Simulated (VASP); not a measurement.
## SnH2: band edges, masses and strain

Wanted: where the band edges of SnH2 lie, how heavy the carriers are and how strain moves the gap. The cell is generated by rule, not measured, and may not be a known phase.

Program: VASP 6.6.1. Level of theory: LDA; plane waves and PAW (Sn_d, H), in the first sound run; inputs show where later runs differ. Results are calculated unless marked as measured.

The structure was built from a prototype and need not be the compound's stable phase.

## Step 1: Set-up

Symmetry: P-3m1, No. 164, trigonal system. Conventional cell: a = 3.323 Å, b = 3.323 Å, c = 5.614 Å, α = 90.00°, β = 90.00°, γ = 120.00°. Sn has 6 H at 2.35 Å nearest. H has 3 Sn at 2.35 Å nearest. Farther neighbours are not listed.

## Step 2: Relaxation of the atoms

The cell is kept as given; the atoms are relaxed first, so that no residual force shifts the band edges.

INCAR reads:

```
SYSTEM = SnH2
PREC = Accurate
ENCUT = 400
EDIFF = 1E-06
NELM = 100
ISMEAR = 0
SIGMA = 0.02
LREAL = .FALSE.
ALGO = Normal
GGA = CA
NBANDS = 14
LORBIT = 11
LWAVE = .FALSE.
LCHARG = .FALSE.
KPAR = 4
IBRION = 2
NSW = 40
ISIF = 2
EDIFFG = -0.005
```

POSCAR reads:

```
SnH2
1.0
    3.3234005750      0.0000000000      0.0000000000
   -1.6617002870      2.8781493250      0.0000000000
    0.0000000000      0.0000000000      5.6135500000
Sn H
1 2
Direct
    0.0000000000      0.0000000000      0.0000000000
    0.3333333330      0.6666666670      0.2416960000
    0.6666666670      0.3333333330      0.7583040000
```

KPOINTS reads:

```
Automatic mesh
0
Gamma
10 10 6
0 0 0
```

PAW data sets: Sn_d and H (LDA family, release 64).

Started as:

```console
> mpirun -np 4 vasp_std
```

Output:

```text
[banner, memory and clock lines left out]
running    4 mpi-ranks, on    1 nodes
 distrk:  each k-point on    1 cores,    4 groups
 distr:  one band on    1 cores,    1 groups

 POSCAR found type information on POSCAR SnH
 POSCAR found :  2 types and       3 ions
 LDA part: xc-table for (Slater(with rela. corr.)+CA(PZ))
 , standard interpolation
 POSCAR, INCAR and KPOINTS ok, starting setup
 FFT: planning ... GRIDC
 FFT: planning ... GRID_SOFT
 FFT: planning ... GRID
 WAVECAR not read
 entering main loop
       N       E                     dE             d eps       ncg     rms          rms(c)
DAV:   1     0.826975732891E+02    0.82698E+02   -0.69350E+03  2040   0.114E+03
DAV:   2    -0.196228942715E+01   -0.84660E+02   -0.81639E+02  2160   0.291E+02
DAV:   3    -0.917223896888E+01   -0.72099E+01   -0.71535E+01  2574   0.810E+01
DAV:   4    -0.936497174424E+01   -0.19273E+00   -0.19270E+00  2234   0.148E+01
DAV:   5    -0.937222694475E+01   -0.72552E-02   -0.72551E-02  2846   0.264E+00    0.299E+00
DAV:   6    -0.913764737305E+01    0.23458E+00   -0.13231E-01  2908   0.401E+00    0.130E+00
DAV:   7    -0.910637760775E+01    0.31270E-01   -0.73763E-02  2154   0.150E+00    0.439E-01
DAV:   9    -0.910202306272E+01   -0.22964E-04   -0.55232E-04  2286   0.166E-01    0.430E-02
DAV:  10    -0.910205065034E+01   -0.27588E-04   -0.63332E-05  2376   0.972E-02    0.119E-02
DAV:  11    -0.910205426091E+01   -0.36106E-05   -0.92466E-06  2340   0.375E-02    0.611E-03
DAV:  12    -0.910205407998E+01    0.18093E-06   -0.51546E-07  1584   0.766E-03
   1 F= -.91020541E+01 E0= -.91018041E+01  d E =-.910205E+01
 curvature:   0.00 expect dE= 0.000E+00 dE for cont linesearch  0.000E+00
 trial: gam= 0.00000 g(F)=  0.736E-01 g(S)=  0.000E+00 ort = 0.000E+00 (trialstep = 0.100E+01)
 search vector abs. value=  0.736E-01
 bond charge predicted
       N       E                     dE             d eps       ncg     rms          rms(c)
DAV:   1    -0.917607747229E+01   -0.74023E-01   -0.88184E-01  2022   0.476E+00    0.196E-01
DAV:   2    -0.917577127395E+01    0.30620E-03   -0.72007E-03  2112   0.475E-01    0.739E-02
DAV:   3    -0.917554819901E+01    0.22307E-03   -0.35831E-04  2352   0.114E-01    0.283E-02
DAV:   4    -0.917553427589E+01    0.13923E-04   -0.49486E-05  2220   0.567E-02    0.951E-03
DAV:   5    -0.917553283664E+01    0.14392E-05   -0.41469E-06  2352   0.191E-02    0.199E-03
DAV:   6    -0.917553288448E+01   -0.47842E-07   -0.39673E-07  1086   0.865E-03
   2 F= -.91755329E+01 E0= -.91754074E+01  d E =-.734788E-01
[... from here on, the cycles between the ionic steps are left out ...]
   3 F= -.93905188E+01 E0= -.93903488E+01  d E =-.288465E+00
   4 F= -.96291307E+01 E0= -.96288235E+01  d E =-.527077E+00
   5 F= -.96347331E+01 E0= -.96342967E+01  d E =-.532679E+00
   6 F= -.96346436E+01 E0= -.96341888E+01  d E =-.532590E+00
   7 F= -.96346459E+01 E0= -.96341912E+01  d E =-.228041E-05
   8 F= -.96346527E+01 E0= -.96341987E+01  d E =-.906006E-05
   9 F= -.96346527E+01 E0= -.96341987E+01  d E =-.783698E-07
  10 F= -.96346530E+01 E0= -.96341990E+01  d E =-.324344E-06
  11 F= -.96346535E+01 E0= -.96341995E+01  d E =-.815277E-06
  12 F= -.96346545E+01 E0= -.96342006E+01  d E =-.179416E-05
  13 F= -.96346564E+01 E0= -.96342028E+01  d E =-.373938E-05
  14 F= -.96346602E+01 E0= -.96342070E+01  d E =-.758069E-05
  15 F= -.96346677E+01 E0= -.96342153E+01  d E =-.150649E-04
  16 F= -.96346819E+01 E0= -.96342310E+01  d E =-.292450E-04
  17 F= -.96347071E+01 E0= -.96342590E+01  d E =-.544016E-04
  18 F= -.96347439E+01 E0= -.96343005E+01  d E =-.911868E-04
 curvature:  -2.15 expect dE=-0.145E-04 dE for cont linesearch -0.145E-04
 ZBRENT: increasing intervall
 opt :   7.7310  next Energy=    -9.634765 (dE=-0.113E-03)
 bond charge predicted
       N       E                     dE             d eps       ncg     rms          rms(c)
DAV:   1    -0.963476207861E+01   -0.17797E-04   -0.60408E-03  2028   0.422E-01    0.171E-02
DAV:   2    -0.963476417982E+01   -0.21012E-05   -0.68622E-05  2226   0.532E-02    0.756E-03
DAV:   3    -0.963476281197E+01    0.13678E-05   -0.22326E-06  2310   0.110E-02    0.275E-03
DAV:   4    -0.963476275200E+01    0.59978E-07   -0.33691E-07  1308   0.417E-03
  19 F= -.96347628E+01 E0= -.96343251E+01  d E =-.110085E-03
 curvature:  -3.19 expect dE=-0.221E-05 dE for cont linesearch -0.221E-05
 trial: gam= 0.00000 g(F)=  0.691E-06 g(S)=  0.000E+00 ort =-0.475E-05 (trialstep = 0.155E+01)
 search vector abs. value=  0.691E-06
 reached required accuracy - stopping structural energy minimisation
```

The job ended after 1.8 min (4 MPI ranks of AMD EPYC 7R43, shared host; peak memory 0.54 GiB; 6.9 min of CPU time).

The logs omit lines about the potential files and the build; timing stands in the text.

Parts of OUTCAR (step 2):

```text
ion  position               nearest neighbor table
   1  0.000  0.000  0.000-
   2  0.333  0.667  0.242-
   3  0.667  0.333  0.758-

  LATTYP: Found a hexagonal cell.
 ALAT       =     3.3234005750
 C/A-ratio  =     1.6890982213

 Subroutine GETGRP returns: Found 12 space group operations
 (whereof 12 operations were pure point group operations)

The static configuration has the point symmetry D_3d.

 Found     72 irreducible k-points:

   k-points           NKPTS =     72   k-points in BZ     NKDIM =     72   number of bands    NBANDS=     14

   dimension x,y,z NGX =    24 NGY =   24 NGZ =   40
   dimension x,y,z NGXF=    48 NGYF=   48 NGZF=   80

   ENCUT  =  400.0 eV  29.40 Ry    5.42 a.u.   5.42  5.42  9.15*2*pi/ulx,y,z

   NELECT =      16.0000    total number of electrons

 k-points in reciprocal lattice and weights: Automatic mesh
   0.00000000  0.00000000  0.00000000       0.002
   0.10000000  0.00000000  0.00000000       0.010
   0.20000000  0.00000000  0.00000000       0.010
   0.30000000  0.00000000  0.00000000       0.010
   0.40000000  0.00000000  0.00000000       0.010
   0.50000000 -0.00000000  0.00000000       0.005
   0.10000000  0.10000000  0.00000000       0.010
   0.20000000  0.10000000  0.00000000       0.020
   0.30000000  0.10000000  0.00000000       0.020
[...]
0.40000000  0.20000000  0.50000000       0.010
   0.30000000  0.30000000  0.50000000       0.010

 average (electrostatic) potential at core
       1-104.1500       2 -34.1903       3 -34.1903

 E-fermi :   3.0111

 k-point     1 :       0.0000    0.0000    0.0000
  band No.  band energies     occupation
    ...
      3     -18.8880      2.00000
      4     -18.7570      2.00000
      5     -18.7570      2.00000
      6      -8.9182      2.00000
      7      -2.4283      2.00000
      8       4.3930      0.00000
      9       7.5714      0.00000
     10       8.6801      0.00000
     11       9.2389      0.00000
     12       9.2389      0.00000
    ...

 k-point     2 :       0.1000    0.0000    0.0000
  band No.  band energies     occupation
    ...
      3     -18.8734      2.00000
      4     -18.7669      2.00000
      5     -18.7589      2.00000
      6      -8.7362      2.00000
      7      -2.2638      2.00000
      8       4.5524      0.00000
      9       6.3768      0.00000
     10       7.2680      0.00000
     11       8.5757      0.00000
     12      10.2099      0.00000
    ...

 k-point     3 :       0.2000    0.0000    0.0000
  band No.  band energies     occupation
    ...
      3     -18.8310      2.00000
      4     -18.7918      2.00000
      5     -18.7637      2.00000
      6      -8.1867      2.00000
      7      -1.8200      2.00000
      8       3.6019      0.00000
      9       5.0891      0.00000
     10       6.4044      0.00000
     11       7.4211      0.00000
     12      10.3645      0.00000
    ...

  Total        1.7284038      1.7284038     -0.4985786      0.0000000      0.0000000     -0.0000000
  in kB       51.5729766     51.5729766    -14.8768377      0.0000000      0.0000000     -0.0000000
  external PRESSURE =      29.4230385 kB  Pullay stress =       0.0000000 kB

  energy-cutoff  :      400.00
  volume of cell :       53.69
      direct lattice vectors                 reciprocal lattice vectors
     3.323400575  0.000000000  0.000000000     0.300896620  0.173722745  0.000000000
    -1.661700287  2.878149325  0.000000000     0.000000000  0.347445489  0.000000000
     0.000000000  0.000000000  5.613550000     0.000000000  0.000000000  0.178140392

 POSITION                                       TOTAL-FORCE (eV/Angst)
 -----------------------------------------------------------------------------------
      0.00000      0.00000      0.00000         0.000000      0.000000      0.000000
     -0.00000      1.91877      0.88896        -0.000000     -0.000000      0.002676
      1.66170      0.95938      4.72459         0.000000      0.000000     -0.002676
 -----------------------------------------------------------------------------------
    total drift:                                0.000000      0.000000     -0.000000

  FREE ENERGIE OF THE ION-ELECTRON SYSTEM (eV)
  ---------------------------------------------------
  free  energy   TOTEN  =        -9.6347627520 eV

  energy  without entropy=       -9.6338875114  energy(sigma->0) =       -9.63432513

 reached required accuracy - stopping structural energy minimisation

 total charge
# of ion       s       p       d       tot
------------------------------------------
    1        1.321   0.944  10.034  12.299
    2        0.470   0.012   0.000   0.482
    3        0.470   0.012   0.000   0.482
--------------------------------------------------
tot          2.262   0.968  10.034  13.264

[... 3 further parts left out ...]
```

CONTCAR:

```
SnH2
   1.00000000000000
     3.3234005750000000    0.0000000000000000    0.0000000000000000
    -1.6617002869999999    2.8781493249999999    0.0000000000000000
     0.0000000000000000    0.0000000000000000    5.6135500000000000
  Sn              H
     1     2
Direct
     0.0000000000000000    0.0000000000000000    0.0000000000000000
     0.3333333329999988    0.6666666670000012    0.1583595229096456
     0.6666666670000012    0.3333333329999988    0.8416404770903544
```

The run keeps the 12 symmetry operations of its start, so it cannot find a distortion of lower symmetry.

The steps of the relaxation:

| step | energy less that of the first step (eV) | largest force (eV/Å) |
| --- | --- | --- |
| 1 | 0.0000 | 0.8731 |
| 2 | -0.0735 | 0.8542 |
| 3 | -0.2885 | 0.7669 |
| 4 | -0.5271 | 0.1243 |
| 5 | -0.5327 | 0.0102 |
| 6 | -0.5326 | 0.0192 |
| 7 | -0.5326 | 0.0189 |
| 8 | -0.5326 | 0.0184 |
| 9 | -0.5326 | 0.0183 |
| 10 | -0.5326 | 0.0183 |
| 11 | -0.5326 | 0.0183 |
| 12 | -0.5326 | 0.0182 |
| 13 | -0.5326 | 0.0181 |
| 14 | -0.5326 | 0.0178 |
| 15 | -0.5326 | 0.0172 |
| 16 | -0.5326 | 0.0160 |
| 17 | -0.5327 | 0.0136 |
| 18 | -0.5327 | 0.0084 |
| 19 | -0.5327 | 0.0027 |

The atoms that moved most (Å):

| atom | dx | dy | dz | length |
| --- | --- | --- | --- | --- |
| H3 | 0.000 | 0.000 | 0.468 | 0.468 |
| H2 | 0.000 | 0.000 | -0.468 | 0.468 |

The relaxed structure:

```cif
data_structure
_symmetry_space_group_name_H-M 'P 1'
_symmetry_Int_Tables_number 1
_cell_length_a 3.3234
_cell_length_b 3.3234
_cell_length_c 5.6136
_cell_angle_alpha 90.000
_cell_angle_beta 90.000
_cell_angle_gamma 120.000
_cell_volume 53.69
loop_
_atom_site_label
_atom_site_type_symbol
_atom_site_fract_x
_atom_site_fract_y
_atom_site_fract_z
_atom_site_occupancy
Sn1 Sn 0.00000 0.00000 0.00000 1
H2 H 0.33333 0.66667 0.15836 1
H3 H 0.66667 0.33333 0.84164 1
```

Numbers from this step:

* electronic steps: 70
* electrons: 16
* bands: 14
* irreducible k points: 72
* symmetry operations: 12
* free energy (TOTEN): -9.635 eV
* energy at zero smearing: -9.634 eV
* Fermi energy: 3.011 eV
* pressure: 2.942 GPa
* metallic: yes

The relaxation ends 178 meV an atom lower, with a largest force of 0.0027 eV/Å.

[end of part 1 of 3]

[Lines on the potential files, build, host, timing and source positions are cut from VASP's logs without a mark.]

[Logs are printed without paths, hosts, clocks, repeated set-up lines and the standing remarks that a program may print on its own settings, such as how far it seeks lower states.]

[Hosts, paths, dates, database ids (printed as entryN), source tags and the programs' standing remarks are cut or masked in the printed files.]

[In band tables of VASP the shares of atoms and orbitals are scaled to a sum of 1 inside the atoms' spheres.]
